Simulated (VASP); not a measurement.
Co:

```
Co
1.0
     2.28685    0.00000    0.00000
     0.00000    2.28685    0.00000
     0.00000    0.00000    2.28685
Co
1
Direct
  0.00000 0.00000 0.00000
```

The cell was built by a generator and needn't be a form met in nature.

```yaml
Program: VASP 6.6.1
Task: relaxation of cell and atoms
Functional: LDA
Potentials_or_basis: VASP PAW LDA potentials, release 64 (Co)
Cutoff: 600 eV
k_mesh: 14 × 14 × 14
Occupations: fermi-dirac, width 0.1 eV
Spin: no spin polarisation
```

At the start: pressure -16.2 GPa; volume 11.96 Å³/atom.

Task: How do energy, volume and symmetry change on relaxing?

Result: Over 4 steps the energy falls by 55.2 meV/atom and the volume is 10.96 Å³/atom (-8.4 %); space group Pm-3m (No. 221, to 0.05 Å).

The path:
```tsv
step	energy change (eV)	largest force (eV/Å)	pressure (GPa)	volume (Å³)
1	0.0000	0.0000	-16.23	11.96
2	0.0178	0.0000	26.23	9.98
3	-0.0552	0.0000	-0.38	10.97
4	-0.0552	0.0000	0.02	10.96
```

Final structure:
```
CELL_PARAMETERS angstrom
2.22095 0.00000 0.00000
0.00000 2.22095 0.00000
0.00000 0.00000 2.22095
ATOMIC_POSITIONS crystal
Co 0.00000 0.00000 0.00000
```

Caveat: the run has no spin polarisation.

Run time: the LDA cell relaxation behind this took 15 s on one MPI rank of Intel Xeon Platinum 8559C (Emerald Rapids). The command was `mpirun -np 1 vasp_std > vasp.out`. The host was shared with other jobs.
